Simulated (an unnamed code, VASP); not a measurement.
# TaSeS (1T TaSSe monolayer): VASP beside the unnamed code, part 2 of 2

Wanted: the spread between two codes on one cell, functional and k mesh. Of the first pair: The structure shown is the start of the unnamed-code relaxation below; VASP solves that cell, so the two are compared at the walk's first step.

VASP 6.6.1 and the unnamed code.

So far: The starting structure; the unnamed code: relaxation, PBE; VASP: single point, PBE, start cell, pair 1.

## 3. VASP: single point, PBE, start cell, pair 1 (continued)

Level of this step: PBE; plane waves and PAW (Ta_pv, S, Se) (VASP).

Numbers of over 12 decimals in the logs are rounded to 6 here.

Parts of OUTCAR (step 3):

```text
ion  position               nearest neighbor table
   1  0.000  0.000  0.504-   2 2.49   2 2.49   2 2.49   3 2.60   3 2.60   3 2.60
   2  0.333  0.667  0.595-   1 2.49   1 2.49   1 2.49
   3  0.667  0.333  0.401-   1 2.60   1 2.60   1 2.60

  LATTYP: Found a hexagonal cell.
 ALAT       =     3.4608300000
 C/A-ratio  =     4.6954054374

 Subroutine GETGRP returns: Found  6 space group operations
 (whereof  6 operations were pure point group operations)

The static configuration has the point symmetry C_3v.

 Found     10 irreducible k-points:

   k-points           NKPTS =     10   k-points in BZ     NKDIM =     10   number of bands    NBANDS=     17

   dimension x,y,z NGX =    24 NGY =   24 NGZ =  108
   dimension x,y,z NGXF=    48 NGYF=   48 NGZF=  216

   ENCUT  =  400.0 eV  29.40 Ry    5.42 a.u.   5.64  5.64 26.50*2*pi/ulx,y,z

   NELECT =      23.0000    total number of electrons

 k-points in reciprocal lattice and weights: Automatic mesh
   0.00000000  0.00000000  0.00000000       0.016
   0.12500000 -0.00000000  0.00000000       0.094
   0.25000000 -0.00000000  0.00000000       0.094
   0.37500000  0.00000000  0.00000000       0.094
   0.50000000 -0.00000000  0.00000000       0.047
   0.12500000  0.12500000  0.00000000       0.094
   0.25000000  0.12500000  0.00000000       0.188
   0.37500000  0.12500000  0.00000000       0.188
   0.25000000  0.25000000  0.00000000       0.094
   0.37500000  0.25000000  0.00000000       0.094

 average (electrostatic) potential at core
       1 -45.1055       2 -93.0953       3 -59.7054

 E-fermi :  -1.2180

 k-point     1 :       0.0000    0.0000    0.0000
  band No.  band energies     occupation
    ...
      7      -4.8594      2.00000
      8      -4.8594      2.00000
      9      -3.6945      2.00000
     10      -1.6219      1.99938
     11      -1.6219      1.99938
     12      -1.1157      0.22899
     13      -1.1157      0.22897
     14      -0.8100      0.00057
     15       2.7514      0.00000
     16       2.7514      0.00000
    ...

 k-point     2 :       0.1250   -0.0000    0.0000
  band No.  band energies     occupation
    ...
      7      -5.4183      2.00000
      8      -4.7713      2.00000
      9      -3.3454      2.00000
     10      -3.0815      2.00000
     11      -2.3692      2.00000
     12      -1.1532      0.42937
     13      -0.3310      0.00000
     14      -0.2227      0.00000
     15       2.0606      0.00000
     16       2.6718      0.00000
    ...

 k-point     3 :       0.2500   -0.0000    0.0000
  band No.  band energies     occupation
    ...
      8      -5.0547      2.00000
      9      -4.6808      2.00000
     10      -3.2216      2.00000
     11      -2.9193      2.00000
     12      -1.6722      1.99977
     13       0.3319      0.00000
     14       0.3345      0.00000
     15       2.1038      0.00000
     16       2.7604      0.00000
     17       4.1303      0.00000

  Total       -0.1911344     -0.1911343      0.4166857     -0.0000000      0.0000000     -0.0000000
  in kB       -1.8167911     -1.8167903      3.9607254     -0.0000000      0.0000000     -0.0000000
  external PRESSURE =       0.1090480 kB  Pullay stress =       0.0000000 kB

  energy-cutoff  :      400.00
  volume of cell :      168.56
      direct lattice vectors                 reciprocal lattice vectors
     3.460830000  0.000000000  0.000000000     0.288948027  0.166824260  0.000000000
    -1.730415000  2.997166000  0.000000000     0.000000000  0.333648520  0.000000000
     0.000000000  0.000000000 16.250000000     0.000000000  0.000000000  0.061538462

 POSITION                                       TOTAL-FORCE (eV/Angst)
 -----------------------------------------------------------------------------------
      0.00000      0.00000      8.18872        -0.000000     -0.000000      0.270736
     -0.00000      1.99811      9.66812        -0.000000      0.000000     -0.003505
      1.73042      0.99905      6.51816         0.000000      0.000000     -0.267231
 -----------------------------------------------------------------------------------
    total drift:                               -0.000000     -0.000053     -0.000278

  FREE ENERGIE OF THE ION-ELECTRON SYSTEM (eV)
  ---------------------------------------------------
  free  energy   TOTEN  =       -22.1352951383 eV

  energy  without entropy=      -22.1112323911  energy(sigma->0) =      -22.12326376

 total charge
# of ion       s       p       d       tot
------------------------------------------
    1        0.299   6.191   2.239   8.729
    2        1.350   2.376   0.000   3.726
    3        1.472   2.370   0.053   3.895
--------------------------------------------------
tot          3.121  10.937   2.291  16.350

[... 3 further parts left out ...]
```

## 4. Comparison

Known differences besides the potentials themselves: the data sets hold 35 valence electrons in the unnamed code (on its default PAW (the set named soft_2) files) and 23 in VASP; the cutoff is 420 eV in the unnamed code and 400 eV in VASP. Total energies have different zeros and are not compared.

Forces (eV/Å; atoms numbered as in POSCAR):

```tsv
atom	unnamed code x, y, z	VASP x, y, z
Ta1	0.000, 0.000, 0.251	0.000, 0.000, 0.271
S2	0.000, 0.000, -0.013	0.000, 0.000, -0.004
Se3	0.000, 0.000, -0.238	0.000, 0.000, -0.267
```

The forces differ by 12 meV/Å r.m.s., which is 9.7 % of the r.m.s. force of 0.127 eV/Å (both taken over all components). Where the cell holds vacuum, a pressure given here is an average over it and none of the material.

## 5. The unnamed code: relaxation, PBE

This run makes the geometry at which the two programs are then compared.

The structure compared here is the end of the unnamed-code relaxation.

This is the run of step 2 again, met here at its other cell.

## 6. VASP: single point, PBE, cell relaxed in part, pair 2

The same cell, functional, mesh and smearing now go to VASP, with its own data sets.

INCAR reads:

```
SYSTEM = TaSeS
PREC = Accurate
ENCUT = 500
EDIFF = 1E-06
NELM = 120
ISMEAR = -1
SIGMA = 0.05
LREAL = .FALSE.
ALGO = Normal
GGA = PE
NBANDS = 17
LASPH = .TRUE.
LORBIT = 11
LWAVE = .FALSE.
LCHARG = .FALSE.
ISIF = 2
GGA_COMPAT = .FALSE.
```

POSCAR reads:

```
TaSeS
1.0
    3.4422256131      0.0000000000      0.0000000000
   -1.7211128066      2.9810548265      0.0000000000
    0.0000000000      0.0000000000     16.2500000000
Ta S Se
1 1 1
Direct
    0.0000000000      0.0000000000      0.5043994799
    0.3333333333      0.6666666667      0.5957214181
    0.6666666667      0.3333333333      0.3998790920
```

KPOINTS reads:

```
Automatic mesh
0
Gamma
8 8 1
0 0 0
```

Potentials, in the order of the species: Ta_pv, S and Se (PBE family, release 64).

Launch:

```console
mpirun -np 1 vasp_std
```

Output:

```text
[... set-up lines as in an earlier step ...]
 entering main loop
       N       E                     dE             d eps       ncg     rms          rms(c)
DAV:   1     0.128602358704E+03    0.12860E+03   -0.10686E+04   412   0.102E+03
DAV:   2    -0.122627650588E+02   -0.14087E+03   -0.13810E+03   438   0.217E+02
DAV:   3    -0.234444367970E+02   -0.11182E+02   -0.11139E+02   467   0.600E+01
DAV:   4    -0.236351359255E+02   -0.19070E+00   -0.19032E+00   492   0.874E+00
[...]
DAV:  20    -0.221406295758E+02   -0.20753E-05   -0.71041E-08   346   0.901E-04    0.392E-04
DAV:  21    -0.221406308410E+02   -0.12652E-05   -0.60382E-08   326   0.659E-04    0.152E-04
DAV:  22    -0.221406310313E+02   -0.19026E-06   -0.48197E-09   290   0.239E-04
   1 F= -.22140631E+02 E0= -.22129247E+02  d E =-.227680E-01
```

Hardware: 1 MPI rank of Intel Xeon Platinum 8259CL at 2.50GHz (Skylake/Cascade Lake), shared host.

Parts of OUTCAR (step 6):

```text
  Total        0.0087661      0.0087661      0.0290361     -0.0000000     -0.0000000     -0.0000000
  in kB        0.0842273      0.0842273      0.2789888     -0.0000000     -0.0000000     -0.0000000
  external PRESSURE =       0.1491478 kB  Pullay stress =       0.0000000 kB

 POSITION                                       TOTAL-FORCE (eV/Angst)
 -----------------------------------------------------------------------------------
      0.00000      0.00000      8.19649        -0.000000      0.000000      0.020236
     -0.00000      1.98737      9.68047         0.000000      0.000000      0.003806
      1.72111      0.99368      6.49804         0.000000     -0.000000     -0.024041
 -----------------------------------------------------------------------------------
    total drift:                                0.000000     -0.000000     -0.000112

  FREE ENERGIE OF THE ION-ELECTRON SYSTEM (eV)
  ---------------------------------------------------
  free  energy   TOTEN  =       -22.1406310313 eV

  energy  without entropy=      -22.1178630020  energy(sigma->0) =      -22.12924702

[... 1 part as in an earlier step ...]

[... 2 further parts left out ...]
[key lines of the parts left out:]
E-fermi :  -1.1782
```

## 7. Differences

What differs besides the data sets and the points named for the pairs above, as far as they apply: the data sets hold 35 valence electrons in the unnamed code (on its default PAW (the set named soft_2) files) and 23 in VASP; the cutoff is 420 eV in the unnamed code and 500 eV in VASP; the unnamed code's pressure holds a Pulay correction, VASP's none. Total energies have different zeros and are not compared.

Compared:

```tsv
quantity	unnamed code	VASP	difference
pressure (GPa)	-0.01	0.01	-0.03
```

The largest component of a force difference here is 29 meV/Å. Where the cell holds vacuum, a pressure given here is an average over it and none of the material.

## 8. What came out

```json
{
  "r.m.s. force difference (single point, PBE, start cell, pair 1)": "12 meV/Å",
  "r.m.s. force difference (single point, PBE, cell relaxed in part, pair 2)": "12 meV/Å"
}
```

**Reading.** The r.m.s. force difference is 12 meV/Å (single point, PBE, start cell, pair 1), at about the 12 meV/Å picked in this series as the mark of a large difference. The data sets hold unlike numbers of valence electrons (35 in the unnamed code and 23 in VASP), so part of the differences may come from the potentials. What causes the difference of the single point, PBE, start cell, pair 1 pair stays open here. What causes the difference of the single point, PBE, cell relaxed in part, pair 2 pair stays open here. Such differences can come from data sets, numerical settings and the points named under the comparisons, not from the functional's error against experiment.

[Lines on the potential files, build, host, timing and source positions are cut from VASP's logs without a mark.]

[Logs are printed without paths, hosts, clocks, repeated set-up lines and the standing remarks that a program may print on its own settings, such as how far it seeks lower states.]

[Hosts, paths, dates, database ids (printed as entryN), source tags and the programs' standing remarks are cut or masked in the printed files.]

[VASP runs that did not converge can be left out without a line of their own.]
